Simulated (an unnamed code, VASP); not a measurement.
# Hf4H (H/Hf(0001)): VASP beside the unnamed code, part 2 of 2

Aim: how closely do two programs agree when they are given the same cell, functional and k mesh? Of the first pair: The structure shown is the start of the unnamed-code relaxation below; VASP solves that cell, so the two are compared at the walk's first step.

VASP 6.6.1 and the unnamed code.

So far. Step 4 (Comparison): The forces differ by 16 meV/Å r.m.s., which is 5.6 % of the r.m.s. force of 0.277 eV/Å (both taken over all components). Where the cell holds vacuum, a pressure given here is an average over it and none of the material.

## 6. The unnamed code: relaxation, PBE

This run makes the geometry at which the two programs are then compared.

The structure compared here is the end of the unnamed-code relaxation.

This is the run of step 2 again, met here at its other cell.

## 7. VASP: single point, PBE, relaxed atoms in a fixed cell, pair 2

The same cell, functional, mesh and smearing now go to VASP, with its own data sets.

Contents of INCAR:

```
SYSTEM = Hf4H
PREC = Accurate
ENCUT = 400
EDIFF = 1E-06
NELM = 120
ISMEAR = -1
SIGMA = 0.1
LREAL = .FALSE.
ALGO = Normal
GGA = PE
NBANDS = 26
LASPH = .TRUE.
LORBIT = 11
LWAVE = .FALSE.
LCHARG = .FALSE.
ISIF = 2
LDIPOL = .TRUE.
IDIPOL = 3
DIPOL = 0.5 0.5 0.522
LVHAR = .TRUE.
GGA_COMPAT = .FALSE.
NELMDL = -8
KPAR = 4
```

Contents of POSCAR:

```
Hf4H
1.0
    3.2000000000      0.0000000000      0.0000000000
    1.6000000000      2.7712812921      0.0000000000
    0.0000000000      0.0000000000     26.5936251360
Hf H
4 1
Direct
    0.6666666666      0.6666666666      0.3384269709
    1.0000000000      1.0000000000      0.4336076763
    0.6666666666      0.6666666666      0.5329754235
    1.0000000000      1.0000000000      0.6244223692
    0.3333333333      0.3333333333      0.6644516057
```

Contents of KPOINTS:

```
Automatic mesh
0
Gamma
12 12 1
0 0 0
```

Potentials, in the order of the species: Hf_pv and H (PBE family, release 64).

Launch:

```bash
$ mpirun -np 4 vasp_std
```

Numbers of over 12 decimals in the logs are rounded to 6 here.

Output:

```text
[... set-up lines as in an earlier step ...]
 entering main loop
       N       E                     dE             d eps       ncg     rms          rms(c)
DAV:   1     0.125461776212E+03    0.12546E+03   -0.20525E+04  1340   0.106E+03
DAV:   2    -0.360727716023E+02   -0.16153E+03   -0.15964E+03  1230   0.257E+02
DAV:   3    -0.450477908788E+02   -0.89750E+01   -0.87564E+01  1248   0.467E+01
DAV:   4    -0.454451895364E+02   -0.39740E+00   -0.39241E+00  1454   0.899E+00
[...]
DAV:  58    -0.423037779317E+02   -0.81595E-05   -0.56107E-06   814   0.610E-03    0.637E-02
DAV:  59    -0.423037814531E+02   -0.35214E-05   -0.23646E-06   740   0.754E-03    0.637E-02
DAV:  60    -0.423037815585E+02   -0.10534E-06   -0.50309E-07   646   0.404E-03
   1 F= -.42303782E+02 E0= -.42225153E+02  d E =-.157257E+00
```

Hardware: 4 MPI ranks of Intel Xeon Platinum 8488C (Sapphire Rapids), shared host.

From OUTCAR (step 7):

```text
  Total       -1.6347023     -1.6347023     -2.0657032     -0.0000000      0.0000000      0.0000000
  in kB      -11.1055772    -11.1055772    -14.0336415     -0.0000000      0.0000000      0.0000000
  external PRESSURE =     -12.0815986 kB  Pullay stress =       0.0000000 kB

 POSITION                                       TOTAL-FORCE (eV/Angst)
 -----------------------------------------------------------------------------------
      3.20000      1.84752      9.00000         0.000000      0.000000      0.693304
      0.00000      0.00000     11.53120        -0.000000     -0.000000     -0.671679
      3.20000      1.84752     14.17375         0.000000     -0.000000      0.014029
      0.00000      0.00000     16.60565        -0.000000     -0.000000     -0.023953
      1.60000      0.92376     17.67018        -0.000000     -0.000000     -0.011701
 -----------------------------------------------------------------------------------
    total drift:                                0.000000      0.000000     -0.003855

  FREE ENERGIE OF THE ION-ELECTRON SYSTEM (eV)
  ---------------------------------------------------
  free  energy   TOTEN  =       -42.3037815585 eV

  energy  without entropy=      -42.1465243656  energy(sigma->0) =      -42.22515296

[... 2 parts as in an earlier step ...]

[... 1 further part left out ...]
[key lines of the parts left out:]
E-fermi :  -0.5230
```

## 8. Differences

What differs besides the data sets and the points named for the pairs above, as far as they apply: the data sets hold 105 valence electrons in the unnamed code (on its default PAW (the set named soft_2) files) and 41 in VASP. Total energies have different zeros and are not compared.

The two programs side by side:

| quantity | unnamed code | VASP | difference |
| --- | --- | --- | --- |
| work function, lower of the two faces (eV) | 3.90 | 3.90 | 0.00 |
| work function, higher of the two faces (eV) | 4.36 | 4.36 | +0.01 |

Forces (eV/Å; atoms numbered as in POSCAR):

| atom | unnamed code x, y, z | VASP x, y, z |
| --- | --- | --- |
| Hf1 | 0.000, 0.000, 0.658 | 0.000, 0.000, 0.693 |
| Hf2 | 0.000, 0.000, -0.652 | 0.000, 0.000, -0.672 |
| Hf3 | 0.000, 0.000, -0.008 | 0.000, 0.000, 0.014 |
| Hf4 | 0.000, 0.000, 0.008 | 0.000, 0.000, -0.024 |
| H5 | 0.000, 0.000, -0.006 | 0.000, 0.000, -0.012 |

The forces differ by 15 meV/Å r.m.s., which is 5.8 % of the r.m.s. force of 0.249 eV/Å (both taken over all components). VASP's last cycles still show a density residual of 6e-03, so its state may not be settled. Where the cell holds vacuum, a pressure given here is an average over it and none of the material.

## 9. The unnamed code: relaxation, PBE

This run makes the geometry at which the two programs are then compared. This pair takes another composition, Hf16H, with 17 atoms.

The structure compared here is the end of the unnamed-code relaxation.

Contents of input.yaml:

```yaml
crystal:
  lattice:
    - [6.4, 0.0, 0.0]
    - [3.2, 5.5425625842, 0.0]
    - [0.0, 0.0, 26.593625136]
  atoms:
    - { symbol: Hf, position: [0.3333333333, 0.3333333333, 0.3384269709] }
    - { symbol: Hf, position: [0.0, 0.0, 0.4336076763] }
    - { symbol: Hf, position: [0.3333333333, 0.3333333333, 0.5328648498] }
    - { symbol: Hf, position: [0.0, 0.0, 0.6223377317] }
    - { symbol: Hf, position: [0.3333333333, 0.8333333333, 0.3384269709] }
    - { symbol: Hf, position: [0.0, 0.5, 0.4336076763] }
    - { symbol: Hf, position: [0.3333333333, 0.8333333333, 0.5328648498] }
    - { symbol: Hf, position: [0.0, 0.5, 0.6223377317] }
    - { symbol: Hf, position: [0.8333333333, 0.3333333333, 0.3384269709] }
    - { symbol: Hf, position: [0.5, 0.0, 0.4336076763] }
    - { symbol: Hf, position: [0.8333333333, 0.3333333333, 0.5328648498] }
    - { symbol: Hf, position: [0.5, 0.0, 0.6223377317] }
    - { symbol: Hf, position: [0.8333333333, 0.8333333333, 0.3384269709] }
    - { symbol: Hf, position: [0.5, 0.5, 0.4336076763] }
    - { symbol: Hf, position: [0.8333333333, 0.8333333333, 0.5328648498] }
    - { symbol: Hf, position: [0.5, 0.5, 0.6223377317] }
    - { symbol: H, position: [0.1666666667, 0.1666666667, 0.6615730291] }
kpoints:
  mp_grid: { grid: [6, 6, 1] }
hamiltonian:
  xc: pbe
scf:
  occupations: { method: fermi_dirac, width: 0.1 }
  convergence: { dr2_threshold: 1.0e-08 }
efield:
  axis: 3
  dipole_correction: true
  ramp_position: 0.97
  ramp_width: 0.06
relax:
  f_tol: 0.02
  max_steps: 60
  constraints: [{ sites: [0, 1, 4, 5, 8, 9, 12, 13] }]
output:
  dos: { projected: true, e_range: [-8, 4] }
  write_potential: true
  write_density: true
  volumetric_format: npy
  elf: true
```

Launch:

```bash
$ dft run input.yaml --threads 4 --pin off --max-ram 16384MiB --backend cpu --events-out ev --progress --plain --runs-dir out
```

Output:

```text
[...]
Crystal: 17 atoms, lattice volume = 943.340 Å³
Basis set: ecut = 420 eV, 18497 PW (Γ), exchange–correlation on 90×90×360 points (8 copies of the dense FFT grid, shifted against one another)
Bands: 251, of which v1, the nominal top of the filled ones, is band 209 counted from 1 (208 counted from 0)
Symmetry: 6 space group operations
[...]
k-points: 7 of 36 (time reversal used)
[...]
- { symbol: Hf, position: [-0.000347749, -0.000347749, 0.623098] }
    - { symbol: Hf, position: [0.333333, 0.833333, 0.3384269709] }
    - { symbol: Hf, position: [5.551115123125783e-17, 0.5, 0.4336076763] }
    - { symbol: Hf, position: [0.332784, 0.834431, 0.533088] }
    - { symbol: Hf, position: [-0.000347749, 0.500695, 0.623098] }
[...]
- { symbol: Hf, position: [0.833333, 0.833333, 0.3384269709] }
    - { symbol: Hf, position: [0.5, 0.5, 0.4336076763] }
    - { symbol: Hf, position: [0.833333, 0.833333, 0.532179] }
    - { symbol: Hf, position: [0.5, 0.5, 0.621767] }
    - { symbol: H, position: [0.166667, 0.166667, 0.662994] }
```

Elapsed: 4 min, on 4 threads of Arm Neoverse V1, shared host; peak memory 5.2 GiB.

## 10. VASP: single point, PBE, relaxed atoms in a fixed cell, pair 3

The same cell, functional, mesh and smearing now go to VASP, with its own data sets.

INCAR: that of step 7 with these lines changed.

```diff
@@ -1,2 +1,2 @@
-SYSTEM = Hf4H
+SYSTEM = Hf16H
 PREC = Accurate
@@ -10,3 +10,3 @@
 GGA = PE
-NBANDS = 26
+NBANDS = 99
 LASPH = .TRUE.
@@ -18,3 +18,3 @@
 IDIPOL = 3
-DIPOL = 0.5 0.5 0.522
+DIPOL = 0.5 0.5 0.493
 LVHAR = .TRUE.
```

Contents of POSCAR:

```
Hf16H
1.0
    6.4000000000      0.0000000000      0.0000000000
    3.2000000000      5.5425625842      0.0000000000
    0.0000000000      0.0000000000     26.5936251360
Hf H
16 1
Direct
    0.3333333334      0.3333333334      0.3384269709
    0.0000000000      0.0000000000      0.4336076763
    0.3327844570      0.3327844570      0.5330878670
    0.9996522509      0.9996522509      0.6230975806
    0.3333333334      0.8333333334      0.3384269709
    0.0000000000      0.5000000000      0.4336076763
    0.3327844570      0.8344310861      0.5330878670
    0.9996522509      0.5006954982      0.6230975806
    0.8333333334      0.3333333334      0.3384269709
    0.5000000000      0.0000000000      0.4336076763
    0.8344310861      0.3327844570      0.5330878670
    0.5006954982      0.9996522509      0.6230975806
    0.8333333334      0.8333333334      0.3384269709
    0.5000000000      0.5000000000      0.4336076763
    0.8333333334      0.8333333334      0.5321790916
    0.5000000000      0.5000000000      0.6217668076
    0.1666666667      0.1666666667      0.6629942080
```

Contents of KPOINTS:

```
Automatic mesh
0
Gamma
6 6 1
0 0 0
```

Launch:

```bash
$ mpirun -np 4 vasp_std
```

Output:

```text
[banner, memory and clock lines left out]
running    4 mpi-ranks, on    1 nodes
[...]
|                                                                             |
|               ----> ADVICE to this user running VASP <----                  |
|                                                                             |
|     You have a (more or less) 'large supercell' and for larger cells it     |
|     might be more efficient to use real-space projection operators.         |
|     Therefore, try LREAL= Auto in the INCAR file.                           |
|     Mind: For very accurate calculation, you might also keep the            |
|     reciprocal projection scheme (i.e. LREAL=.FALSE.).                      |
|                                                                             |

 LDA part: xc-table for (Slater+PW92), standard interpolation
 POSCAR, INCAR and KPOINTS ok, starting setup
[...]
entering main loop
       N       E                     dE             d eps       ncg     rms          rms(c)
DAV:   1     0.664885444070E+03    0.66489E+03   -0.78437E+04  1842   0.111E+03
DAV:   2    -0.109430126069E+03   -0.77432E+03   -0.75067E+03  1649   0.294E+02
DAV:   3    -0.164073350822E+03   -0.54643E+02   -0.52011E+02  1716   0.565E+01
DAV:   4    -0.168135068495E+03   -0.40617E+01   -0.39154E+01  1972   0.127E+01
[...]
DAV:  62    -0.155707142450E+03   -0.16067E-05   -0.79376E-08   812   0.500E-04    0.119E-03
DAV:  63    -0.155707143562E+03   -0.11120E-05   -0.49997E-08   812   0.373E-04    0.930E-04
DAV:  64    -0.155707144432E+03   -0.86921E-06   -0.61597E-08   828   0.293E-04
   1 F= -.15570714E+03 E0= -.15533267E+03  d E =-.748946E+00
```

Hardware: 4 MPI ranks of Intel Xeon Platinum 8488C (Sapphire Rapids), shared host.

From OUTCAR (step 10):

```text
  Total       -7.1241610     -7.1241610     -7.9205925      0.0000000     -0.0000000      0.0000000
  in kB      -12.0997442    -12.0997442    -13.4524110      0.0000000     -0.0000000      0.0000000
  external PRESSURE =     -12.5506331 kB  Pullay stress =       0.0000000 kB

 POSITION                                       TOTAL-FORCE (eV/Angst)
 -----------------------------------------------------------------------------------
      3.20000      1.84752      9.00000         0.013745      0.007936      0.704150
      0.00000      0.00000     11.53120        -0.005787     -0.003341     -0.675400
      3.19473      1.84448     14.17674        -0.011715     -0.006763      0.029600
      9.59666      5.54064     16.57042         0.009115      0.005263     -0.040212
      4.80000      4.61880      9.00000         0.000000     -0.015871      0.704150
      1.60000      2.77128     11.53120        -0.000000      0.006682     -0.675400
      4.80000      4.62489     14.17674         0.000000      0.013527      0.029600
      8.00000      2.77514     16.57042         0.000000     -0.010525     -0.040212
      6.40000      1.84752      9.00000        -0.013745      0.007936      0.704150
      3.20000      0.00000     11.53120         0.005787     -0.003341     -0.675400
      6.40527      1.84448     14.17674         0.011715     -0.006763      0.029600
      6.40334      5.54064     16.57042        -0.009115      0.005263     -0.040212
      8.00000      4.61880      9.00000         0.000000     -0.000000      0.670398
      4.80000      2.77128     11.53120         0.000000     -0.000000     -0.694511
[...]
-----------------------------------------------------------------------------------
    total drift:                                0.000000      0.000000     -0.000549

  FREE ENERGIE OF THE ION-ELECTRON SYSTEM (eV)
  ---------------------------------------------------
  free  energy   TOTEN  =      -155.7071444316 eV

  energy  without entropy=     -154.9581979485  energy(sigma->0) =     -155.33267119

[... 3 further parts left out ...]
[key lines of the parts left out:]
E-fermi :  -0.6890
```

## 11. Differences

What differs besides the data sets and the points named for the pairs above, as far as they apply: the data sets hold 417 valence electrons in the unnamed code (on its default PAW (the set named soft_2) files) and 161 in VASP. Total energies have different zeros and are not compared.

Both answers:

| quantity | unnamed code | VASP | difference |
| --- | --- | --- | --- |
| work function, lower of the two faces (eV) | 4.24 | 4.24 | 0.00 |
| work function, higher of the two faces (eV) | 4.38 | 4.38 | 0.00 |

Forces on 10 of the 17 atoms, those with the largest forces and the largest differences (eV/Å; atoms numbered as in POSCAR):

| atom | unnamed code x, y, z | VASP x, y, z |
| --- | --- | --- |
| Hf1 | 0.014, 0.008, 0.667 | 0.014, 0.008, 0.704 |
| Hf2 | -0.005, -0.003, -0.658 | -0.006, -0.003, -0.675 |
| Hf4 | 0.002, 0.001, 0.001 | 0.009, 0.005, -0.040 |
| Hf5 | 0.000, -0.016, 0.667 | 0.000, -0.016, 0.704 |
| Hf6 | 0.000, 0.006, -0.658 | 0.000, 0.007, -0.675 |
| Hf9 | -0.014, 0.008, 0.667 | -0.014, 0.008, 0.704 |
| Hf10 | 0.005, -0.003, -0.658 | 0.006, -0.003, -0.675 |
| Hf12 | -0.002, 0.001, 0.001 | -0.009, 0.005, -0.040 |
| Hf14 | 0.000, 0.000, -0.675 | 0.000, 0.000, -0.695 |
| Hf16 | 0.000, 0.000, -0.005 | 0.000, 0.000, -0.050 |

The forces differ by 18 meV/Å r.m.s., which is 6.6 % of the r.m.s. force of 0.273 eV/Å (both taken over all components). Where the cell holds vacuum, a pressure given here is an average over it and none of the material.

## 12. Summary of results

| Property | Result |
| --- | --- |
| r.m.s. force difference (single point, PBE, start cell, pair 1) | 5.6 % of the r.m.s. force |
| r.m.s. force difference (single point, PBE, relaxed atoms in a fixed cell, pair 2) | 5.8 % of the r.m.s. force |
| r.m.s. force difference (single point, PBE, relaxed atoms in a fixed cell, pair 3) | 6.6 % of the r.m.s. force |

In words: The r.m.s. force difference is 6.6 % of the r.m.s. force (single point, PBE, relaxed atoms in a fixed cell, pair 3), beyond the 3 % picked in this series as the mark of a large difference. The data sets hold unlike numbers of valence electrons (105 in the unnamed code and 41 in VASP and 417 in the unnamed code and 161 in VASP), so part of the differences may come from the potentials. Single point, PBE, start cell, pair 1, VASP with the data sets Hf_sv and H and a cutoff of 520 eV: r.m.s. force difference goes from 16 to 11 meV/Å. What causes the difference of the single point, PBE, relaxed atoms in a fixed cell, pair 2 pair stays open here. What causes the difference of the single point, PBE, relaxed atoms in a fixed cell, pair 3 pair stays open here. 1 further pair of this series is not shown here. How closely two codes agree says nothing of how well the functional describes the real material.

[Lines on the potential files, build, host, timing and source positions are cut from VASP's logs without a mark.]

[Logs are printed without paths, hosts, clocks, repeated set-up lines and the standing remarks that a program may print on its own settings, such as how far it seeks lower states.]

[Hosts, paths, dates, database ids (printed as entryN), source tags and the programs' standing remarks are cut or masked in the printed files.]

[VASP runs that did not converge can be left out without a line of their own.]
